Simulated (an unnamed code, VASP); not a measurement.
**ZrN (ZrN strained to the junction's net): VASP beside the unnamed code**

One calculation is typed for both programs; each brings its own data sets. How far apart do they land? The cell is generated by rule, not measured, and may not be a known phase. The structure shown is the end of the unnamed-code relaxation below.

Main program and level: unnamed code; plane waves, with VASP 6.6.1 beside it; PBE.

### 1. Set-up

Symmetry: R-3m, No. 166, trigonal system. The conventional cell has a = 3.167 Å, b = 3.167 Å, c = 8.127 Å, α = 90.00°, β = 90.00°, γ = 120.00°. Nearest to Zr lie 6 N at 2.28 Å. N has 6 Zr at 2.28 Å nearest. Farther neighbours and most contacts between anions are not listed.

As a file:

```
Zr N
1.0
     3.16700    0.00000    0.00000
    -1.58350    2.74270    0.00000
     0.00000    0.00000    8.12681
Zr N
3 3
Direct
  0.00000 0.00000 0.00000
  0.66667 0.33333 0.33333
  0.33333 0.66667 0.66667
  0.33333 0.66667 0.16667
  0.00000 0.00000 0.50000
  0.66667 0.33333 0.83333
```

### 2. The unnamed code: relaxation, PBE

The unnamed code runs on its default PAW (the set named soft_2) files.

This run makes the geometry at which the two programs are then compared.

input.yaml

```yaml
crystal:
  lattice:
    - [3.167, 0.0, 0.0]
    - [-1.5835, 2.7427024538, 0.0]
    - [0.0, 0.0, 8.1143635044]
  atoms:
    - { symbol: Zr, position: [0.0, 0.0, 0.0] }
    - { symbol: "N", position: [0.3333333333, 0.6666666667, 0.1666666667] }
    - { symbol: Zr, position: [0.6666666667, 0.3333333333, 0.3333333333] }
    - { symbol: "N", position: [0.0, 0.0, 0.5] }
    - { symbol: Zr, position: [0.3333333333, 0.6666666667, 0.6666666667] }
    - { symbol: "N", position: [0.6666666667, 0.3333333333, 0.8333333333] }
kpoints:
  mp_grid: { grid: [12, 12, 4] }
scf:
  occupations: { method: fermi_dirac, width: 0.1 }
  max_iter: 150
hamiltonian:
  xc: pbe
relax:
  f_tol: 0.01
  max_steps: 40
  cell: { fix: [a, b, angles] }
```

Launch:

```
dft run input.yaml --threads 4 --pin off --max-ram 12288MiB --backend cpu --events-out ev --progress --plain --runs-dir out
```

Numbers of over 12 decimals in the logs are rounded to 6 here.

Log:

```text
Engine: dft, aarch64-unknown-linux-gnu
Pseudopotentials: kind: paw
Pseudopotential: Zr, paw, valence charge 12, recommended cutoff 420 eV (normal), Zr.paw
Pseudopotential: N, paw, valence charge 5, recommended cutoff 420 eV (normal), N.paw
Functional definition: PBE
  parameter kappa = 0.804
  parameter beta = 0.066725
  exchange = pbe_x(kappa = kappa, mu = beta*pi^2/3)
  correlation = pbe_c(beta = beta)
Crystal: 6 atoms, lattice volume = 70.482 Å³
Basis set: ecut = 420 eV, 1395 PW (Γ), exchange–correlation on 48×48×120 points (8 copies of the dense FFT grid, shifted against one another)
Bands: 32, of which v1, the nominal top of the filled ones, is band 26 counted from 1 (25 counted from 0)
Symmetry: 36 space group operations
Space group: R-3m (ITA 166), of the structure as read, at distance tolerance 4.1e-5 Å
k-points: 69 of 576
Non-local potential: Zr, projectors of the file, l = 0: 3, l = 1: 2, l = 2: 2, l = 3: 2
Non-local potential: N, projectors of the file, l = 0: 2, l = 1: 2, l = 2: 1
PAW form: soft (Blöchl's): semilocal exchange-correlation on the pseudo side does not see the compensation charge
PAW one-centre angular grid: Zr, 590 points (default); XC on 64 Gauss nodes
PAW one-centre angular grid: N, 110 points (default); XC on 64 Gauss nodes
Initial density: superposition of atomic densities (neutral atoms: chi_scale 0, normalization atom), corrected by the library's trained network
Initial wavefunctions: pseudopotential atomic-orbital guess
Functional: x = pbe(κ = 0.804, μ = 0.219515), c = pbe(β = 0.066725)
SCF iter   1: F=—  HF=-13713.834524 eV  |F-HF|=—  |Δ(HF+E_count)|=         —  Δρ=1.56e-3  dr2=1.60e-3  ethr=1.77e-3  ⟨swp⟩=4.7  Hψ=8492  notcnv=0
preconditioner: auto → Kerker (q_TF=auto, 2.585 Å⁻¹)  [metal: Δε(μ)=0.010 eV  Ē_g=17.521 eV  σ=0.100 eV  W_gap=0.03  n_scr=24 (ndim 8)  ℏωp=29.7 eV  f_vac=0.000  D(μ)=1.87/eV (n_scr^D=4)]
SCF iter   2: F=—  HF=-13713.832654 eV  |F-HF|=—  |Δ(HF+E_count)|=   1.87e-3  Δρ=6.22e-4  dr2=1.60e-4  ethr=3.14e-6  ⟨swp⟩=2.0  Hψ=4501  notcnv=0
SCF iter   3: F=—  HF=-13713.832715 eV  |F-HF|=—  |Δ(HF+E_count)|=   6.02e-5  Δρ=2.79e-4  dr2=3.84e-5  ethr=3.14e-7  ⟨swp⟩=2.1  Hψ=2861  notcnv=0
SCF iter   4: F=—  HF=-13713.832743 eV  |F-HF|=—  |Δ(HF+E_count)|=   2.87e-5  Δρ=4.45e-5  dr2=1.15e-6  ethr=7.53e-8  ⟨swp⟩=3.0  Hψ=4213  notcnv=0
SCF iter   5: F=—  HF=-13713.832743 eV  |F-HF|=—  |Δ(HF+E_count)|=   2.08e-8  Δρ=1.45e-5  dr2=1.41e-7  ethr=2.25e-9  ⟨swp⟩=2.0  Hψ=3106  notcnv=0
SCF iter   6: F=-13713.832743 eV  HF=-13713.832743 eV  |F-HF|=6.15e-10  |Δ(HF+E_count)|=   2.43e-8  Δρ=3.09e-6  dr2=4.00e-9  ethr=1.96e-10  ⟨swp⟩=4.0  Hψ=6863  notcnv=0
SCF 1 converged in 6 iterations: F = -13713.832743 eV  dr2 = 4.00e-9
  greatest PAW one-centre occupation: 0.996 electrons in one spin orbital (limit 2), on the Zr atom at site 4 (counted from 0), in its partial waves of l = 0
relax step   1: F+E_penalty+E_count = -13713.83274331 eV  Δ(F+E_penalty+E_count) = +0.000e0 eV  max|allowed force component| = 3.777e-27 eV/Å  Δτ_max = 0.0000 Å  P = +8.498 GPa  Ω = 70.482 Å³  fix = [a, b, alpha, beta, gamma]  reactions: a +12.395, b +12.395 GPa  (6 SCF iters, dr2 threshold 1.00e-7 eV, accepted)
[...]
relax step   2: F+E_penalty+E_count = -13713.83233228 eV  Δ(F+E_penalty+E_count) = +4.110e-4 eV  max|allowed force component| = 1.741e-25 eV/Å  Δτ_max = 0.0000 Å  P = +7.674 GPa  Ω = 70.686 Å³  energy of the carried Pulay correction = -4.632e-4 eV  fix = [a, b, alpha, beta, gamma]  reactions: a +11.820, b +11.820 GPa  (4 SCF iters, dr2 threshold 6.00e-7 eV, accepted)
[...]
relax step   3: F+E_penalty+E_count = -13713.83273279 eV  Δ(F+E_penalty+E_count) = -4.005e-4 eV  max|allowed force component| = 2.198e-27 eV/Å  Δτ_max = 0.0000 Å  P = +8.058 GPa  Ω = 70.591 Å³  energy of the carried Pulay correction = -2.467e-4 eV  fix = [a, b, alpha, beta, gamma]  reactions: a +12.088, b +12.088 GPa  (4 SCF iters, dr2 threshold 6.00e-7 eV, accepted)
[...]
relax step   4: F+E_penalty+E_count = -13713.83297014 eV  Δ(F+E_penalty+E_count) = -2.374e-4 eV  max|allowed force component| = 3.621e-28 eV/Å  Δτ_max = 0.0000 Å  P = +8.063 GPa  Ω = 70.591 Å³  fix = [a, b, alpha, beta, gamma]  reactions: a +12.091, b +12.091 GPa  stress off target by 7.97e-3 GPa on what of the cell is left free  SCF on the basis re-selected at this cell (its energy is not comparable with the rows above)  (5 SCF iters)
basis re-selected at this cell: Δ(F+E_penalty+E_count) = -2.374e-4 eV, ΔP = +0.005 GPa vs the last step (what re-selecting the basis moved, of the pressure what is left beyond the Pulay correction that the steps carried, after the strain that the cell walked since its last selection, with what the two solves' SCF thresholds leave and, on support functions, any second-order correction that the steps lacked; it is no m [...]
SCF converged after 5 iterations
Free energy (F): -13713.832970 eV
Harris-Foulkes:  -13713.832970 eV  (|F-HF|=1.82e-12)
Internal energy: -13713.771516 eV  (E = F + TS)
E sigma→0 (E₀):  -13713.802243 eV
Entropy (-TS):   -0.061455 eV (-10.242 meV/atom)
Fermi energy:    18.094078 eV
--- Per-component energies (eV) ---
  E_band       = -55.265745
  E_kinetic    = 1408.094571
  E_local      = -1826.862456  (includes V_loc(G=0)·N_el)
  E_nonlocal   = 369.773406
  E_hartree    = 551.763275
  E_xc         = -674.448111
  E_vxc        = -814.457303  (∫ρ·V_xc dr)
  E_paw        = -9241.686302  (= ΣΔE_a)
  E_vpaw       = -295.340846  (= ΣTr[D̂ρ^β])
  E_aug_tail   = 0.000339  (compensation charges beyond the density's cutoff)
  E_ewald      = -4300.406238
  E_smearing   = -0.061455  (= −TS)
  E_closure    = 0.000000  (closes the sum)
  Σ components = -13713.832970   (vs F -13713.832970, Δ=0.00e0)
--- Forces (eV/Å), atoms counted from 1 ---
  atom   1  Zr     0.00000000     0.00000000     0.00000000
  atom   2  N      0.00000000     0.00000000     0.00000000
  atom   3  Zr     0.00000000    -0.00000000    -0.00000000
  atom   4  N      0.00000000     0.00000000     0.00000000
  atom   5  Zr     0.00000000     0.00000000     0.00000000
  atom   6  N     -0.00000000    -0.00000000     0.00000000
  max |Σ_I F_I| component: 3.96e-28 eV/Å
--- Stress (GPa, compression-positive) ---
       12.090727       0.000000       0.000000
        0.000000      12.090727      -0.000000
       -0.000000      -0.000000       0.007971
  P = ⅓ Tr σ = 8.0631 GPa (80.631 kbar)
--- Relaxed structure (3 steps of the walk, 3 accepted, 1 SCFs on fresh bases) ---
  F+E_penalty+E_count = -13713.83297014 eV   max|allowed force component| = 3.621e-28 eV/Å   (the final SCF, on the basis selected at the relaxed cell)
  cell:  # Å, volume = 70.5906 Å³
    - [3.167000, 0, 0]
    - [-1.583500, 2.742702, 0]
    - [0, 0, 8.126806]
  atoms:
    - { symbol: Zr, position: [0, 0, 0.0] }
    - { symbol: N, position: [0.333333, 0.666667, 0.166667] }
    - { symbol: Zr, position: [0.666667, 0.333333, 0.333333] }
    - { symbol: N, position: [0, 0, 0.500000] }
    - { symbol: Zr, position: [0.333333, 0.666667, 0.666667] }
    - { symbol: N, position: [0.666667, 0.333333, 0.833333] }
```

The job ended after 6.7 s (4 threads of Arm Neoverse V1, shared host; peak memory 0.47 GiB).

### 3. VASP: single point, PBE

The same cell, functional, mesh and smearing now go to VASP, with its own data sets.

Lines of VASP's logs that name or quote its potential files are left out.

INCAR

```
SYSTEM = ZrN
PREC = Accurate
ENCUT = 600
EDIFF = 1E-06
NELM = 120
ISMEAR = -1
SIGMA = 0.1
LREAL = .FALSE.
ALGO = Normal
GGA = PE
NBANDS = 31
LASPH = .TRUE.
LORBIT = 11
LWAVE = .FALSE.
LCHARG = .FALSE.
ISIF = 2
GGA_COMPAT = .FALSE.
KPAR = 2
```

POSCAR

```
ZrN
1.0
    3.1670000000      0.0000000000      0.0000000000
   -1.5835000000      2.7427024538      0.0000000000
    0.0000000000      0.0000000000      8.1268055049
Zr N
3 3
Direct
    0.0000000000      0.0000000000      0.0000000000
    0.6666666667      0.3333333333      0.3333333333
    0.3333333333      0.6666666667      0.6666666667
    0.3333333333      0.6666666667      0.1666666667
    0.0000000000      0.0000000000      0.5000000000
    0.6666666667      0.3333333333      0.8333333333
```

KPOINTS

```
Automatic mesh
0
Gamma
12 12 4
0 0 0
```

Potentials, in the order of the species: Zr_sv and N (PBE family, release 64).

Launch:

```
mpirun -np 2 vasp_std
```

Log:

```text
[banner, memory and clock lines left out]
running    2 mpi-ranks, on    1 nodes
 distrk:  each k-point on    1 cores,    2 groups
 distr:  one band on    1 cores,    1 groups

 POSCAR found type information on POSCAR ZrN
 POSCAR found :  2 types and       6 ions
 LDA part: xc-table for (Slater+PW92), standard interpolation
 POSCAR, INCAR and KPOINTS ok, starting setup
 FFT: planning ... GRIDC
 FFT: planning ... GRID_SOFT
 FFT: planning ... GRID
 WAVECAR not read
 entering main loop
       N       E                     dE             d eps       ncg     rms          rms(c)
DAV:   1     0.544375718917E+03    0.54438E+03   -0.30791E+04  4278   0.188E+03
DAV:   2    -0.239911743274E+02   -0.56837E+03   -0.55461E+03  5062   0.505E+02
DAV:   3    -0.690322452701E+02   -0.45041E+02   -0.44609E+02  6647   0.126E+02
DAV:   4    -0.713278888915E+02   -0.22956E+01   -0.22902E+01  6393   0.241E+01
DAV:   5    -0.713771062613E+02   -0.49217E-01   -0.49208E-01  5919   0.360E+00    0.395E+01
DAV:   6    -0.610561638497E+02    0.10321E+02   -0.63637E+01  4978   0.406E+01    0.170E+01
DAV:   7    -0.610399513336E+02    0.16213E-01   -0.56080E+00  6754   0.108E+01    0.961E+00
DAV:   8    -0.610234188223E+02    0.16533E-01   -0.31186E-01  5112   0.375E+00    0.977E-01
DAV:   9    -0.610133429802E+02    0.10076E-01   -0.12976E-01  5857   0.150E+00    0.679E-01
DAV:  10    -0.610126808945E+02    0.66209E-03   -0.16894E-02  5419   0.870E-01    0.176E-01
DAV:  11    -0.610127576123E+02   -0.76718E-04   -0.65897E-04  6485   0.193E-01    0.449E-02
DAV:  12    -0.610127336560E+02    0.23956E-04   -0.56268E-05  5793   0.443E-02    0.139E-02
DAV:  13    -0.610127338448E+02   -0.18882E-06   -0.30961E-06  4482   0.121E-02
   1 F= -.61012734E+02 E0= -.60982018E+02  d E =-.614311E-01
```

OUTCAR, selected parts (step 3):

```text
ion  position               nearest neighbor table
   1  0.000  0.000  0.000-   4 2.28   6 2.28   6 2.28   4 2.28   6 2.28   4 2.28   2 3.27   3 3.27
                             3 3.27   2 3.27   2 3.27   3 3.27
   2  0.667  0.333  0.333-   4 2.28   4 2.28   4 2.28   5 2.28   5 2.28   5 2.28   1 3.27   1 3.27
                             1 3.27   3 3.27   3 3.27   3 3.27
   3  0.333  0.667  0.667-   6 2.28   6 2.28   6 2.28   5 2.28   5 2.28   5 2.28   1 3.27   1 3.27
                             1 3.27   2 3.27   2 3.27   2 3.27
   4  0.333  0.667  0.167-   2 2.28   2 2.28   2 2.28   1 2.28   1 2.28   1 2.28
   5  0.000  0.000  0.500-   2 2.28   3 2.28   2 2.28   3 2.28   2 2.28   3 2.28
   6  0.667  0.333  0.833-   3 2.28   3 2.28   3 2.28   1 2.28   1 2.28   1 2.28

  LATTYP: Found a hexagonal cell.
 ALAT       =     3.1670000000
 C/A-ratio  =     2.5660895184

 Subroutine GETGRP returns: Found 12 space group operations
 (whereof 12 operations were pure point group operations)

The static configuration has the point symmetry D_3d.

 Found     69 irreducible k-points:

   k-points           NKPTS =     69   k-points in BZ     NKDIM =     69   number of bands    NBANDS=     31

   dimension x,y,z NGX =    28 NGY =   28 NGZ =   70
   dimension x,y,z NGXF=    56 NGYF=   56 NGZF=  140

   ENCUT  =  600.0 eV  44.10 Ry    6.64 a.u.   6.33  6.33 16.23*2*pi/ulx,y,z

   NELECT =      51.0000    total number of electrons

 k-points in reciprocal lattice and weights: Automatic mesh
   0.00000000  0.00000000  0.00000000       0.002
   0.08333333  0.00000000  0.00000000       0.010
   0.16666667  0.00000000  0.00000000       0.010
   0.25000000  0.00000000  0.00000000       0.010
   0.33333333  0.00000000  0.00000000       0.010
   0.41666667  0.00000000  0.00000000       0.010
   0.50000000  0.00000000  0.00000000       0.005
   0.08333333  0.08333333  0.00000000       0.010
   0.16666667  0.08333333  0.00000000       0.021
[...]
0.33333333  0.25000000  0.50000000       0.021
   0.33333333  0.33333333  0.50000000       0.003

 average (electrostatic) potential at core
       1 -71.9345       2 -71.9345       3 -71.9345       4 -57.2599       5 -57.2599
       6 -57.2599

 E-fermi :  12.2427

 k-point     1 :       0.0000    0.0000    0.0000
  band No.  band energies     occupation
    ...
     23       9.6815      2.00000
     24       9.6815      2.00000
     25      11.4174      1.99948
     26      12.0581      1.72740
     27      12.0581      1.72740
     28      13.6891      0.00000
     29      13.6891      0.00000
     30      13.9504      0.00000
     31      13.9516      0.00000

 k-point     2 :       0.0833    0.0000    0.0000
  band No.  band energies     occupation
    ...
     23       9.2022      2.00000
     24       9.4104      2.00000
     25      11.5799      1.99736
     26      12.1350      1.49210
     27      12.3312      0.58447
     28      12.9174      0.00235
     29      13.4992      0.00001
     30      13.9242      0.00000
     31      14.2494      0.00000

 k-point     3 :       0.1667    0.0000    0.0000
  band No.  band energies     occupation
    ...
     22       7.8682      2.00000
     23       8.4868      2.00000
     24       8.8436      2.00000
     25      11.7085      1.99047
     26      11.8329      1.96736
     27      12.5815      0.06535
     28      12.9981      0.00105
     29      13.6792      0.00000
     30      13.8972      0.00000
     31      15.0224      0.00000

  Total        5.4001566      5.4001566      0.0831378      0.0000000      0.0000000      0.0000000
  in kB      122.5660834    122.5660834      1.8869601      0.0000000      0.0000000      0.0000000
  external PRESSURE =      82.3397090 kB  Pullay stress =       0.0000000 kB

  energy-cutoff  :      600.00
  volume of cell :       70.59
      direct lattice vectors                 reciprocal lattice vectors
     3.167000000  0.000000000  0.000000000     0.315756236  0.182301948  0.000000000
    -1.583500000  2.742702454  0.000000000     0.000000000  0.364603896  0.000000000
     0.000000000  0.000000000  8.126805505     0.000000000  0.000000000  0.123049579

 POSITION                                       TOTAL-FORCE (eV/Angst)
 -----------------------------------------------------------------------------------
      0.00000      0.00000      0.00000         0.000000     -0.000000     -0.000000
      1.58350      0.91423      2.70894        -0.000000     -0.000000     -0.000000
     -0.00000      1.82847      5.41787        -0.000000     -0.000000      0.000000
     -0.00000      1.82847      1.35447         0.000000      0.000000      0.000000
      0.00000      0.00000      4.06340         0.000000     -0.000000     -0.000000
      1.58350      0.91423      6.77234         0.000000     -0.000000     -0.000000
 -----------------------------------------------------------------------------------
    total drift:                               -0.000000      0.000000      0.000000

  FREE ENERGIE OF THE ION-ELECTRON SYSTEM (eV)
  ---------------------------------------------------
  free  energy   TOTEN  =       -61.0127338448 eV

  energy  without entropy=      -60.9513027417  energy(sigma->0) =      -60.98201829

 total charge
# of ion       s       p       d       tot
------------------------------------------
    1        2.166   6.038   1.703   9.906
    2        2.166   6.038   1.703   9.906
    3        2.166   6.038   1.703   9.906
    4        1.242   2.481   0.000   3.723
    5        1.242   2.481   0.000   3.723
    6        1.242   2.481   0.000   3.723
--------------------------------------------------
tot         10.222  25.557   5.109  40.887

[... 3 further parts left out ...]
```

This run has no spin polarisation. Its electron count is odd, so without a moment it is a metal by construction.

### 4. Comparison

Known differences besides the potentials themselves: the cutoff is 420 eV in the unnamed code and 600 eV in VASP; the unnamed code's pressure holds a Pulay correction, VASP's none. Total energies have different zeros and are not compared.

Compared:

```csv
quantity,unnamed code,VASP,difference
pressure (GPa),8.06,8.23,-0.17
```

### 5. Summary of results

```
difference in pressure (single point, PBE) : -0.17 GPa
```

**Reading.** The difference in pressure is -0.17 GPa (single point, PBE), within the 1 GPa picked in this series as the mark of a large difference. Such differences can come from data sets, numerical settings and the points named under the comparisons, not from the functional's error against experiment.

[Lines on the potential files, build, host, timing and source positions are cut from VASP's logs without a mark.]

[Logs are printed without paths, hosts, clocks, repeated set-up lines and the standing remarks that a program may print on its own settings, such as how far it seeks lower states.]

[Hosts, paths, dates, database ids (printed as entryN), source tags and the programs' standing remarks are cut or masked in the printed files.]

[VASP runs that did not converge can be left out without a line of their own.]
